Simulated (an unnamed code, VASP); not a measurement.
# Si27HC27 (start site: H_i (antibonding, by C)) in two plane-wave programs, part 2 of 2

One calculation is typed for both programs; each brings its own data sets. How far apart do they land? Of the first pair: The structure shown is the start of the unnamed-code relaxation below; VASP solves that cell, so the two are compared at the walk's first step.

VASP 6.6.1 and the unnamed code.

So far. Step 3 (VASP: single point, r2SCAN, start cell, pair 1): The run ends at a pressure of -1.70 GPa, with forces up to 4.9 eV/Å.

**4. Comparison**

Known differences besides the potentials themselves: VASP keeps PBE cores, the unnamed code makes them for the functional; fixed occupations in the unnamed code, narrow Gaussian smearing in VASP; the cutoff is 500 eV in the unnamed code and 580 eV in VASP (PREC = Accurate, projectors in real space). Total energies have different zeros and are not compared.

Forces on 9 of the 55 atoms, those with the largest forces and the largest differences (eV/Å; atoms numbered as in POSCAR):

```csv
atom,"unnamed code x, y, z","VASP x, y, z"
Si3,"-0.650, 1.067, 1.598","-0.645, 1.056, 1.592"
Si8,"-2.081, -0.186, -0.345","-2.070, -0.184, -0.342"
Si14,"-2.707, -2.139, -3.581","-2.692, -2.122, -3.564"
Si15,"0.322, 0.813, -2.327","0.309, 0.799, -2.303"
Si17,"1.324, -1.084, 2.241","1.326, -1.078, 2.230"
Si23,"-0.805, 1.750, 1.473","-0.800, 1.747, 1.462"
C41,"0.298, 0.369, 1.041","0.339, 0.405, 0.994"
C48,"0.629, -2.288, -0.295","0.629, -2.276, -0.291"
H55,"-0.720, -0.681, 1.314","-0.752, -0.711, 1.347"
```

The forces differ by 9.5 meV/Å r.m.s., which is 1.0 % of the r.m.s. force of 0.971 eV/Å (both taken over all components). VASP's last cycles still show a density residual of 6e-02, so its state may not be settled. The cell carries a charge of +1 e against a uniform background, so its pressure also hangs on how the neutralising background is counted, and in a defect's cell a gap may be the spacing between its levels.

**5. The unnamed code: relaxation, r2SCAN**

This run makes the geometry at which the two programs are then compared.

The structure compared here is the end of the unnamed-code relaxation.

This is the run of step 2 again, met here at its other cell.

**6. VASP: single point, r2SCAN, relaxed atoms in a fixed cell, pair 2**

The same cell, functional and mesh now go to VASP, with its own data sets.

INCAR

```
SYSTEM = Si27HC27
PREC = Accurate
ENCUT = 580
EDIFF = 1E-06
NELM = 120
ISMEAR = 0
SIGMA = 0.01
LREAL = Auto
ALGO = Normal
METAGGA = R2SCAN
LASPH = .TRUE.
NELECT = 216
NBANDS = 152
LORBIT = 11
LWAVE = .FALSE.
LCHARG = .FALSE.
ISIF = 2
ISYM = 0
GGA_COMPAT = .FALSE.
EFERMI = MIDGAP
LMIXTAU = .TRUE.
KPAR = 4
```

POSCAR

```
Si27HC27
1.0
    0.0000000000      6.5348422500      6.5348422500
    6.5348422500      0.0000000000      6.5348422500
    6.5348422500      6.5348422500      0.0000000000
Si C H
27 27 1
Direct
    0.9995951621      0.9999428471      0.0005262815
    0.0003903508      0.0007894269      0.3329193151
    0.9996178961      0.0000489074      0.6671984365
    0.0005996929      0.3334365805      0.9993883491
    0.0001584078      0.3331117760      0.3327711299
    0.9981705996      0.3324273341      0.6685788467
    0.9995953362      0.6671512111      0.0003183717
    0.9998398414      0.6674921557      0.3333771720
    0.9987905045      0.6678729230      0.6678064052
    0.3328437138      0.0017009877      0.9990019989
    0.3329518027      0.0005531940      0.3326678871
    0.3321264325      0.9985867291      0.6686664597
    0.3326687410      0.3332195171      0.9983244325
    0.3249463336      0.3231644061      0.3343016985
    0.3301919026      0.3325957768      0.6693139451
    0.3313201222      0.6677185953      0.0006524398
    0.3285013250      0.6801788512      0.3340329373
    0.3322794317      0.6676182530      0.6679189352
    0.6668791157      0.9999844115      0.0001815023
    0.6680552480      0.9993086014      0.3333110606
    0.6672814144      0.9997166559      0.6673628193
    0.6672698756      0.3317649099      0.0006659169
    0.6778005223      0.3291676381      0.3331764795
    0.6671723291      0.3327091215      0.6673997002
    0.6670974657      0.6674805962      0.0005499169
    0.6678876152      0.6674284365      0.3332981555
    0.6663909680      0.6664842393      0.6679825269
    0.0833217064      0.0837946119      0.0829993449
    0.0835137409      0.0835930241      0.4167633192
    0.0828738226      0.0831487779      0.7506815464
    0.0832858705      0.4170716395      0.0828890762
    0.0813151258      0.4167570732      0.4184110318
    0.0832398250      0.4176610124      0.7481930508
    0.0826893057      0.7500881762      0.0842508736
    0.0824832545      0.7507971240      0.4178213212
    0.0830202210      0.7503145030      0.7505358206
    0.4167434812      0.0837622483      0.0828200502
    0.4173620899      0.0802227084      0.4185939790
    0.4168429716      0.0849184082      0.7475107313
    0.4154907815      0.4156761433      0.0847698752
    0.4218849951      0.4204456290      0.4098427797
    0.4167449387      0.4174248381      0.7465946670
    0.4159347103      0.7508191648      0.0844819850
    0.4175006391      0.7517533706      0.4181416016
    0.4165088603      0.7492129739      0.7516705176
    0.7498286806      0.0829324476      0.0841855745
    0.7508852798      0.0824280780      0.4175239613
    0.7498742545      0.0834417868      0.7504219611
    0.7501340070      0.4165754588      0.0840039859
    0.7513580060      0.4172252908      0.4176662179
    0.7487935475      0.4166954712      0.7514514989
    0.7499034123      0.7502600476      0.0841104686
    0.7503384885      0.7498255056      0.4180010212
    0.7492824547      0.7501245312      0.7511706597
    0.4430459621      0.4661760110      0.2667046141
```

KPOINTS

```
Points of the shifted mesh
8
Reciprocal
 0.2500000000  0.2500000000  0.2500000000 1
 0.2500000000  0.2500000000  0.7500000000 1
 0.2500000000  0.7500000000  0.2500000000 1
 0.2500000000  0.7500000000  0.7500000000 1
 0.7500000000  0.2500000000  0.2500000000 1
 0.7500000000  0.2500000000  0.7500000000 1
 0.7500000000  0.7500000000  0.2500000000 1
 0.7500000000  0.7500000000  0.7500000000 1
```

The projector-augmented-wave data sets are Si, C and H (PBE family, release 64).

The run is started by

```console
$ mpirun -np 8 vasp_std
```

Numbers of over 12 decimals in the logs are rounded to 6 here.

The log of the run:

```text
[banner, memory and clock lines left out]
running    8 mpi-ranks, on    1 nodes
[...]
[... a notice as in an earlier step ...]

 [... a notice as in an earlier step ...]

 LDA part: xc-table for (None), standard interpolation
 POSCAR, INCAR and KPOINTS ok, starting setup
[...]
entering main loop
       N       E                     dE             d eps       ncg     rms          rms(c)
DAV:   1     0.563024145516E+03    0.56302E+03   -0.10872E+05  2432   0.145E+03
DAV:   2    -0.535568011952E+03   -0.10986E+04   -0.10383E+04  2968   0.246E+02
DAV:   3    -0.611413029273E+03   -0.75845E+02   -0.75071E+02  2992   0.597E+01
DAV:   4    -0.612969891247E+03   -0.15569E+01   -0.15518E+01  2992   0.938E+00
DAV:   5    -0.613005009287E+03   -0.35118E-01   -0.35083E-01  3016   0.137E+00BRMIX: very serious problems
 the old and the new charge density differ
 old charge density:   217.00000 new  216.00000
BRMIX: very serious problems
 the old and the new charge density differ
 old charge density:   217.00000 new  216.00000
BRMIX: very serious problems
 the old and the new charge density differ
 old charge density:   217.00000 new  216.00000
BRMIX: very serious problems
 the old and the new charge density differ
 old charge density:   217.00000 new  216.00000
    0.478E+01
DAV:   6    -0.552038075999E+03    0.60967E+02   -0.14281E+02  2792   0.227E+01    0.270E+01
DAV:   7    -0.524956642483E+03    0.27081E+02   -0.10461E+01  2768   0.802E+00    0.108E+01
DAV:   8    -0.528922392528E+03   -0.39658E+01   -0.13190E+01  2800   0.868E+00    0.611E+00
DAV:   9    -0.530809729745E+03   -0.18873E+01   -0.32074E+00  2792   0.507E+00    0.199E+00
[...]
DAV:  25    -0.532502714947E+03   -0.36146E-04   -0.19843E-04  2888   0.339E-02    0.100E-01
DAV:  26    -0.532502719548E+03   -0.46010E-05   -0.17520E-05  2992   0.920E-03    0.617E-02
DAV:  27    -0.532502720157E+03   -0.60852E-06   -0.26427E-07  1560   0.163E-03
   1 F= -.53250272E+03 E0= -.53250272E+03  d E =0.000000E+00
```

From OUTCAR (step 6):

```text
  Total       -9.5827082    -10.2681070     -8.7762937     -2.2388958      1.5799841      1.7010767
  in kB      -27.5082856    -29.4758031    -25.1933784     -6.4270126      4.5355293      4.8831398
  external PRESSURE =     -27.3924890 kB  Pullay stress =       0.0000000 kB

 POSITION                                       TOTAL-FORCE (eV/Angst)
 -----------------------------------------------------------------------------------
      6.53791      6.53564     13.06667         0.000839     -0.000797     -0.001908
      2.18073      2.17813      0.00771        -0.000584     -0.002881     -0.001901
      4.36036     10.89238      6.53266         0.004453      0.003247     -0.000978
      8.70980      6.53476      2.18287        -0.003176     -0.002340     -0.002445
      4.35144      2.17564      2.17787         0.001834      0.001109     -0.000612
      6.54142     10.89194      8.69525         0.000117      0.000713     -0.001255
      4.36181      6.53428     10.89193         0.003980     -0.000951      0.002747
      6.54052      8.71236     10.89575         0.000131     -0.003029      0.003809
      8.72845     10.89095     10.89138         0.000600      0.000208     -0.000974
      6.53944      8.70340      2.18620        -0.001857     -0.002569     -0.002481
      2.17755      4.34972      2.17940         0.000515      0.003183     -0.000889
     10.89524      6.54002      8.69600         0.000783      0.001626     -0.000697
      8.70143      8.69783      4.35147         0.000351      0.000677     -0.000168
      4.29644      4.30808      4.23530        -0.004517     -0.002504     -0.000446
[...]
-----------------------------------------------------------------------------------
    total drift:                                0.001080      0.000564      0.005867

  FREE ENERGIE OF THE ION-ELECTRON SYSTEM (eV)
  ---------------------------------------------------
  free  energy   TOTEN  =      -532.5027201565 eV

  energy  without entropy=     -532.5027201565  energy(sigma->0) =     -532.50272016

[... 1 further part left out ...]
```

The run ends at a pressure of -2.74 GPa, with forces up to 0.076 eV/Å.

**7. Side by side**

Compared:

```csv
quantity,unnamed code,VASP,difference
gap on the k mesh (eV),2.299,2.310,-0.012
```

The largest component of a force difference here is 54 meV/Å. A gap on the mesh is an upper bound, since the band edges may lie between its points. VASP's last cycles still show a density residual of 6e-03, so its state may not be settled. The cell carries a charge of +1 e against a uniform background, so its pressure also hangs on how the neutralising background is counted, and in a defect's cell a gap may be the spacing between its levels.

**8. What came out**

| Property | Result |
| --- | --- |
| r.m.s. force difference (single point, r2SCAN, start cell, pair 1) | 0.98 % of the r.m.s. force |
| difference in gap on the k mesh (single point, r2SCAN, relaxed atoms in a fixed cell, pair 2) | -0.012 eV |
| r.m.s. force difference (single point, r2SCAN, relaxed atoms in a fixed cell, pair 2) | 7.7 meV/Å |

**Reading.** The r.m.s. force difference is 7.7 meV/Å (single point, r2SCAN, relaxed atoms in a fixed cell, pair 2), within the 12 meV/Å picked in this series as the mark of a large difference. Such differences can come from data sets, numerical settings and the points named under the comparisons, not from the functional's error against experiment.

[Lines on the potential files, build, host, timing and source positions are cut from VASP's logs without a mark.]

[Logs are printed without paths, hosts, clocks, repeated set-up lines and the standing remarks that a program may print on its own settings, such as how far it seeks lower states.]

[Hosts, paths, dates, database ids (printed as entryN), source tags and the programs' standing remarks are cut or masked in the printed files.]

[VASP runs that did not converge can be left out without a line of their own.]
